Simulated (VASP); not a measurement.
Level of theory: PBE GGA with D3 dispersion (Becke-Johnson damping), VASP's PBE PAW potentials (set 64) (plane waves; VASP).

A VASP calculation is set up with these files.

File KPOINTS:
```
k-points along high-symmetry lines
15
Line-mode
Reciprocal
  0.000000   0.000000   0.000000 ! GAMMA
  0.500000  -0.500000   0.500000 ! H

  0.500000  -0.500000   0.500000 ! H
  0.000000  -0.000000   0.500000 ! N

  0.000000  -0.000000   0.500000 ! N
  0.000000   0.000000   0.000000 ! GAMMA

  0.000000   0.000000   0.000000 ! GAMMA
  0.250000   0.250000   0.250000 ! P

  0.250000   0.250000   0.250000 ! P
  0.500000  -0.500000   0.500000 ! H

  0.250000   0.250000   0.250000 ! P
  0.000000  -0.000000   0.500000 ! N
```

INCAR:
```
SYSTEM = Eu
PREC = Accurate
ENCUT = 520
EDIFF = 1E-7
NELM = 100
ALGO = Normal
LREAL = .FALSE.
LASPH = .TRUE.
ISMEAR = 0
SIGMA = 0.05
GGA = PE
IVDW = 12
LMAXMIX = 6
LWAVE = .FALSE.
LCHARG = .FALSE.
LORBIT = 11
ICHARG = 11
```

POSCAR:
```
Eu
1
   -2.1615869958     2.1615869958     2.1615869958
    2.1615869958    -2.1615869958     2.1615869958
    2.1615869958     2.1615869958    -2.1615869958
Eu
1
Direct
  0.0000000000   0.0000000000   0.0000000000
```

POTCAR, in this order: Eu_2 (PBE.64 set). Program: vasp_std. Read from the step before: CHGCAR.

What VASP printed:

OSZICAR:
```
       N       E                     dE             d eps       ncg     rms          rms(c)
DAV:   1     0.106633811118E+02    0.10663E+02   -0.38997E+03  1488   0.828E+02
DAV:   2    -0.206061633242E+01   -0.12724E+02   -0.12298E+02  2008   0.112E+02
DAV:   3    -0.228344471653E+01   -0.22283E+00   -0.21319E+00  2000   0.104E+01
DAV:   4    -0.228789294455E+01   -0.44482E-02   -0.44482E-02  2240   0.124E+00
DAV:   5    -0.228789933617E+01   -0.63916E-05   -0.63915E-05  2040   0.608E-02
DAV:   6    -0.228789934832E+01   -0.12150E-07   -0.12095E-07  2248   0.323E-03
   1 F= -.25789504E+01 E0= -.25785310E+01  d E =-.838789E-03
```

**OUTCAR**
```
 val. band max:        2.0783361501   @ k =   0.2857  -0.2857   0.5000

 cond. band min:       2.1034102369   @ k =   0.1964   0.1964   0.1964



 k-point     1 :       0.0000    0.0000    0.0000
  band No.  band energies     occupation
      1     -16.3561      2.00000
      2     -16.3561      2.00000
      3     -16.3561      2.00000
      4      -1.8587      2.00000
      5       4.7051      0.00000
      6       4.7051      0.00000
      7       4.7051      0.00000
      8       6.5466      0.00000

 k-point     2 :       0.0357   -0.0357    0.0357
  band No.  band energies     occupation
      1     -16.3674      2.00000
      2     -16.3610      2.00000
      3     -16.3610      2.00000
      4      -1.7939      2.00000
      5       4.6810      0.00000
      6       4.6810      0.00000
      7       4.7375      0.00000
      8       6.3888      0.00000

 k-point     3 :       0.0714   -0.0714    0.0714
  band No.  band energies     occupation
      1     -16.3995      2.00000
      2     -16.3753      2.00000
      3     -16.3753      2.00000
      4      -1.6031      2.00000
      5       4.6195      0.00000
      6       4.6195      0.00000
      7       4.8344      0.00000
      8       5.9782      0.00000

 k-point     4 :       0.1071   -0.1071    0.1071
  band No.  band energies     occupation
      1     -16.4480      2.00000
      2     -16.3986      2.00000
      3     -16.3986      2.00000
      4      -1.2963      2.00000
      5       4.5476      0.00000
      6       4.5476      0.00000
      7       4.9946      0.00000
      8       5.4324      0.00000

 k-point     5 :       0.1429   -0.1429    0.1429
  band No.  band energies     occupation
      1     -16.5064      2.00000
      2     -16.4299      2.00000
      3     -16.4299      2.00000
      4      -0.8897      2.00000
      5       4.4959      0.00000
      6       4.4959      0.00000
      7       4.8386      0.00000
      8       5.2160      0.00000
...
```

The 4f electrons are frozen in the core of the lanthanide potential, so 4f levels and their magnetism are missing. Eu is a metal here: band 5 is filled at some k-points and empty at others, so the printed band maximum and minimum only bracket the Fermi level and are no gap. The density is held fixed in this step, so its total energy and stress have no physical meaning.

The compound is Eu in the bcc structure. It was relaxed first, which changed the volume by -16 %. This leaves the cell well below europium's measured volume, so the bands are those of a compressed metal.
